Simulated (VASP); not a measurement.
# Ca₈S₇: saddle point by the improved dimer method

Ca₈S₇, defect, 15 atoms in the cell. PBE, improved dimer method; PAW potentials Ca_sv, S (PBE set).

Path: a S atom hops into a neighbouring S vacancy; Length of the hop (Å): 4.021; Charge of the cell: 2; Atoms free in the vibrations (from 0): 3, 5, 6, 7, 8.

## Input

INCAR.step1:
```
PREC = Accurate
ENCUT = 300
EDIFF = 1E-7
ISMEAR = 0
SIGMA = 0.05
LREAL = F
LASPH = T
NELM = 100
ALGO = Normal
LWAVE = F
LCHARG = F
ISYM = 0
NELECT = 120.0
KPAR = 4
IBRION = 2
NSW = 100
ISIF = 2
EDIFFG = -0.005
POTIM = 0.5
```

INCAR.step2, as INCAR.step1 but for:
```
- EDIFF = 1E-7
- EDIFFG = -0.005
+ EDIFF = 1E-6
+ EDIFFG = -0.02
```

INCAR.step3, as INCAR.step2 but for:
```
- IBRION = 2
- NSW = 100
- ISIF = 2
- POTIM = 0.5
+ IBRION = 44
+ NSW = 300
```

INCAR.step4, as INCAR.step3 but for:
```
- EDIFF = 1E-6
- IBRION = 44
- NSW = 300
- EDIFFG = -0.02
+ EDIFF = 1E-7
+ IBRION = 5
+ NFREE = 2
+ POTIM = 0.015
+ NSW = 1
```

KPOINTS:
```
k-points
0
Gamma
  2 2 2
```

POSCAR.step1:
```
Ca8S7
1.0
    0.0000000000      5.6860000000      5.6860000000
    5.6860000000      0.0000000000      5.6860000000
    5.6860000000      5.6860000000      0.0000000000
Ca S
8 7
Direct
    0.0000000000      0.0000000000      0.0000000000
    0.0000000000      0.0000000000      0.5000000000
    0.0000000000      0.5000000000      0.0000000000
    0.0000000000      0.5000000000      0.5000000000
    0.5000000000      0.0000000000      0.0000000000
    0.5000000000      0.0000000000      0.5000000000
    0.5000000000      0.5000000000      0.0000000000
    0.5000000000      0.5000000000      0.5000000000
    0.2500000000      0.2500000000      0.7500000000
    0.2500000000      0.7500000000      0.2500000000
    0.2500000000      0.7500000000      0.7500000000
    0.7500000000      0.2500000000      0.2500000000
    0.7500000000      0.2500000000      0.7500000000
    0.7500000000      0.7500000000      0.2500000000
    0.7500000000      0.7500000000      0.7500000000
```

POSCAR.step2:
```
Ca8S7
1.0
    0.0000000000      5.6860000000      5.6860000000
    5.6860000000      0.0000000000      5.6860000000
    5.6860000000      5.6860000000      0.0000000000
Ca S
8 7
Direct
    0.0000000000      0.0000000000      0.0000000000
    0.0000000000      0.0000000000      0.5000000000
    0.0000000000      0.5000000000      0.0000000000
    0.0000000000      0.5000000000      0.5000000000
    0.5000000000      0.0000000000      0.0000000000
    0.5000000000      0.0000000000      0.5000000000
    0.5000000000      0.5000000000      0.0000000000
    0.5000000000      0.5000000000      0.5000000000
    0.2500000000      0.2500000000      1.2500000000
    0.2500000000      0.7500000000      0.2500000000
    0.2500000000      0.7500000000      0.7500000000
    0.7500000000      0.2500000000      0.2500000000
    0.7500000000      0.2500000000      0.7500000000
    0.7500000000      0.7500000000      0.2500000000
    0.7500000000      0.7500000000      0.7500000000
```

POSCAR.step3:
```
Ca8S7                                   
1.0
    0.0000000000      5.6860000000      5.6860000000
    5.6860000000      0.0000000000      5.6860000000
    5.6860000000      5.6860000000      0.0000000000
Ca S
8 7
Direct
    0.9853458052      1.0015096753      1.0226937778
    0.9923858422      0.9919769304      0.5220065161
    0.9895638682      0.5073925857      1.0158592039
    0.9471676978      0.5515920278      0.5225939641
    0.5095228123      0.9867657044      1.0184750844
    0.5478797209      0.9512814152      0.5163280052
    0.5054442526      0.5095199648      1.0098336650
    0.5046571013      0.5081809858      0.5142852878
    0.2546778988      0.2521285574      0.5141399688
    0.2521250174      0.7572003002      0.2609235566
    0.2522816879      0.7450228797      0.7657645342
    0.7558021027      0.2523546243      0.2635921471
    0.7495989844      0.2412257754      0.7678986376
    0.7548372462      0.7476268850      0.2583397208
    0.7487493063      0.7513425778      0.7683023935

    0.0483885940      0.0483888480     -0.0372675738
    0.0483888221      0.0483890336      0.0371162828
    0.0856566625      0.0855045042      0.0000003236
    0.0112718871      0.0111197310     -0.0000006292
    0.0855044659      0.0856569783      0.0000006143
    0.0111199065      0.0112715215     -0.0000005365
    0.0483878382      0.0483879213     -0.0371163198
    0.0483883088      0.0483880390      0.0372677582
   -0.6774365772     -0.6774366149     -0.0000000387
    0.0483884121      0.0483883345     -0.0000000152
    0.0483883302      0.0483882696      0.0000000539
    0.0483883204      0.0483883255     -0.0000000242
    0.0483883369      0.0483883893     -0.0000000022
    0.0483882879      0.0483884270      0.0000001172
    0.0483884047      0.0483882919     -0.0000000103
```

POSCAR.step4:
```
Ca8S7
1.0
    0.0000000000      5.6860000000      5.6860000000
    5.6860000000      0.0000000000      5.6860000000
    5.6860000000      5.6860000000      0.0000000000
Ca S
8 7
Selective dynamics
Direct
    0.0063627360      0.0065221005      0.9862336619  F F F
    0.0060314603      0.0066312571      0.5333898960  F F F
    0.9875471357      0.5133155111      0.0155696117  F F F
    0.9415942474      0.5549155741      0.5181497275  T T T
    0.5130257651      0.9874558516      0.0162592795  F F F
    0.5549373747      0.9422456239      0.5174752737  T T T
    0.4921888683      0.4929413352      0.0491199201  T T T
    0.4925567292      0.4927780754      0.4981719463  T T T
    0.2545220335      0.2546789472      0.5116863736  T T T
    0.2370416719      0.7887678524      0.2534414514  F F F
    0.2627933561      0.7138357937      0.7778194606  F F F
    0.7883454818      0.2376806475      0.2531010570  F F F
    0.7131389541      0.2630738874      0.7782551350  F F F
    0.7502999706      0.7499548146      0.2462940481  F F F
    0.7496535594      0.7503236176      0.7860696204  F F F
```

POSCAR.step5:
```
Ca8S7
1.0
    0.0000000000      5.6860000000      5.6860000000
    5.6860000000      0.0000000000      5.6860000000
    5.6860000000      5.6860000000      0.0000000000
Ca S
8 7
Selective dynamics
Direct
    0.9999999204      0.9999999134      0.9999999295  F F F
    0.9872158345      0.9872158314      0.5127838254  F F F
    0.9872158169      0.5127838738      0.9872158217  F F F
    0.9872161530      0.5127841775      0.5127841856  T T T
    0.5127838381      0.9872158143      0.9872158221  F F F
    0.5127841944      0.9872161351      0.5127841741  T T T
    0.5127841675      0.5127841772      0.9872161522  T T T
    0.5000001035      0.5000000589      0.5000000878  T T T
    0.2499999919      0.2500000016      0.7500000049  T T T
    0.2499999932      0.7500000044      0.2499999919  F F F
    0.2500000027      0.7500000028      0.7500000061  F F F
    0.7500000028      0.2500000033      0.2500000030  F F F
    0.7499999889      0.2500000079      0.7499999943  F F F
    0.7499999890      0.7500000030      0.2500000042  F F F
    0.7500000030      0.7499999954      0.7499999973  F F F
```

Commands (each step's output is kept before the next begins):
```
cat potpaw_PBE.64/Ca_sv/POTCAR potpaw_PBE.64/S/POTCAR > POTCAR
cp INCAR.step1 INCAR
cp POSCAR.step1 POSCAR
mpirun -np 4 vasp_std > vasp.out
cp INCAR.step2 INCAR
cp POSCAR.step2 POSCAR
mpirun -np 4 vasp_std > vasp.out
# the block under the positions in POSCAR is the starting axis: the straight line between the two relaxed ends
cp INCAR.step3 INCAR
cp POSCAR.step3 POSCAR
mpirun -np 4 vasp_std > vasp.out
# POSCAR: the saddle point
cp INCAR.step4 INCAR
cp POSCAR.step4 POSCAR
mpirun -np 4 vasp_std > vasp.out
# POSCAR: the relaxed minimum
cp POSCAR.step5 POSCAR
mpirun -np 4 vasp_std > vasp.out
```

## Result

- Barrier (eV): 1.727
- Barrier with zero-point energies (eV): 1.715
- Imaginary frequency (cm⁻¹): 114
- Imaginary modes at the saddle: 1
- Attempt frequency (THz): 33.3
- Force evaluations of the dimer: 52
- Largest force left (eV/Å): 0.0198
- Ionic steps, all stages: 134
- Electronic steps, all stages: 970

Vibrations (cm⁻¹; a negative value is imaginary):

| Mode | Minimum | Saddle |
|---|---|---|
| 1 | 248 | 467 |
| 2 | 241 | 355 |
| 3 | 230 | 238 |
| 4 | 225 | 223 |
| 5 | 221 | 212 |
| 6 | 216 | 206 |
| 7 | 196 | 163 |
| 8 | 195 | 161 |
| 9 | 179 | 155 |
| 10 | 173 | 151 |
| 11 | 167 | 130 |
| 12 | 154 | 111 |
| 13 | 152 | 65 |
| 14 | 144 | 56 |
| 15 | 140 | -114 |

Harmonic rate, classical:

| Temperature (K) | Jumps per second |
|---|---|
| 300 | 3.3e-16 |
| 600 | 0.1 |
| 900 | 7.1e+03 |

The cell is CaS (16 atoms) with one S atom missing.

Limits: the cell holds 15 atoms, so the vacancy or interstitial meets its own images and the barrier isn't that of a lone defect; the cell is charged against a uniform background; the barrier compares two equally charged cells; the attempt frequency counts the hopping atom and its nearest neighbours alone.

VASP 6.6.1 took 2064 s on 4 cores (Intel Xeon 6975P-C (Granite Rapids)), a shared host.
